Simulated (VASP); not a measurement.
Here is the system:

```
CdSe
1.0
    0.00000     2.86594     2.86594
    2.86594     0.00000     2.86594
    2.86594     2.86594     0.00000
Cd Se
1 1
Cartesian
  0.00000   0.00000   0.00000
  2.86594   2.86594   2.86594
```

All values below come from PBE GGA, VASP's PBE PAW potentials (set 64) (plane waves; VASP). Settings: 400 eV cut-off, Gaussian smearing of 0.050 eV, potentials Cd Se.

**Question.** Predict the band gap (along the path) with the smallest direct gap where there is one.

**Answer.** 
```yaml
band gap (along the path): none (metal, semimetal or under 0.01 eV)
```

Only differences to runs with the same potentials and settings are physical.

The structure was generated: CdSe was put into the rock salt type (Fm-3m), which need not be its known phase. It was relaxed first.
